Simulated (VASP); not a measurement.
A run of VASP 6.6.1 is set up as follows.

INCAR

```
PREC = Accurate
ENCUT = 520
EDIFF = 1E-7
ISMEAR = 0
SIGMA = 0.1
LREAL = F
LASPH = T
NELM = 80
ALGO = Normal
ISIF = 2
LWAVE = F
LCHARG = T
GGA = PS
LELF = T
LVHAR = T
NBANDS = 23
```

KPOINTS

```
regular mesh
0
Gamma
  4 4 4
```

Contents of POSCAR:

```
K3Li
1.0
    0.0000000000      4.8170619581      4.8170619581
    4.8170619581      0.0000000000      4.8170619581
    4.8170619581      4.8170619581      0.0000000000
Li K
1 3
Direct
    0.0000000000      0.0000000000      0.0000000000
    0.5000000000      0.5000000000      0.5000000000
    0.2500000000      0.2500000000      0.2500000000
    0.7500000000      0.7500000000      0.7500000000
```

Potentials or basis: VASP PAW PBE potentials, release 64 (Li_sv, K_sv).

The run is started by

```sh
$ cat potpaw_PBE.64/Li_sv/POTCAR potpaw_PBE.64/K_sv/POTCAR > POTCAR
$ mpirun -np 1 vasp_std > vasp.out
```

Problem. What does it give for the band gap on the k mesh?

Solution. Zero (bands 15 and 16 overlap by 1.58 eV).

Time and hardware: the PBEsol single point behind this (4 atoms in its input) took 36 s of wall time on one MPI rank of Intel Xeon 6975P-C (Granite Rapids). The host was shared, so the time is rough.
